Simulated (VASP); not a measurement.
Method: r2SCAN meta-GGA, VASP's PBE PAW potentials (set 64) (plane waves; VASP).

VASP input:

POSCAR:
```
PbF2(110) slab
1
    4.1856063956     0.0000000000     0.0000000000
    0.0000000000     5.9193417263     0.0000000000
    0.0000000000     0.0000000000    27.5046528255
Pb F
6 12
Direct
  0.0000000000   0.0000000000   0.3130969585
  0.5000000000   0.5000000000   0.3804365984
  0.0000000000   0.0000000000   0.4644176034
  0.5000000000   0.5000000000   0.5355823966
  0.0000000000   0.0000000000   0.6195634016
  0.5000000000   0.5000000000   0.6869030415
  0.5000000000   0.2361059543   0.3146184888
  0.0000000000   0.2402649308   0.3813781857
  0.0000000000   0.7597350692   0.3813781857
  0.5000000000   0.7638940457   0.3146184888
  0.5000000000   0.2488049042   0.4633266351
  0.0000000000   0.2511950958   0.5366733649
  0.0000000000   0.7488049042   0.5366733649
  0.5000000000   0.7511950958   0.4633266351
  0.5000000000   0.2597350692   0.6186218143
  0.0000000000   0.2638940457   0.6853815112
  0.0000000000   0.7361059543   0.6853815112
  0.5000000000   0.7402649308   0.6186218143
```

File KPOINTS:
```
Automatic mesh
0
Gamma
5 4 1
0 0 0
```

### INCAR
```
SYSTEM = PbF2(110) slab
PREC = Normal
ENCUT = 450
EDIFF = 1E-6
NELM = 100
ALGO = Normal
LREAL = Auto
LASPH = .TRUE.
ISMEAR = 0
SIGMA = 0.05
METAGGA = R2SCAN
LMIXTAU = .TRUE.
LMAXMIX = 4
LWAVE = .FALSE.
LCHARG = .FALSE.
NELMIN = 4
LDIPOL = .TRUE.
IDIPOL = 3
DIPOL = 0.5 0.5 0.5
LVHAR = .TRUE.
LORBIT = 11
```

POTCAR, in this order: Pb_d F (PBE.64 set). Program: vasp_std. Read from the step before: WAVECAR.

### Question
Predict the energy per atom (σ→0).

### Answer

| Item | Result |
|---|---|
| energy per atom (σ→0) | -23.343 eV/atom |

**OSZICAR**
```
       N       E                     dE             d eps       ncg     rms          rms(c)
DAV:   1    -0.420165956169E+03   -0.42017E+03   -0.32926E-06  1524   0.974E-03    0.858E-04
DAV:   2    -0.420165989635E+03   -0.33466E-04   -0.78680E-07  1216   0.642E-03    0.487E-04
DAV:   3    -0.420166009382E+03   -0.19747E-04   -0.69571E-07  1200   0.508E-03    0.271E-04
DAV:   4    -0.420166001996E+03    0.73858E-05   -0.52315E-07  1188   0.413E-03    0.222E-04
DAV:   5    -0.420166001221E+03    0.77514E-06   -0.69297E-08  1264   0.203E-03
   1 F= -.42016600E+03 E0= -.42016600E+03  d E =-.656898E-12
```

The cell is a thin slab with vacuum, built from PbF2 (fluorite, the β form): (110) face.
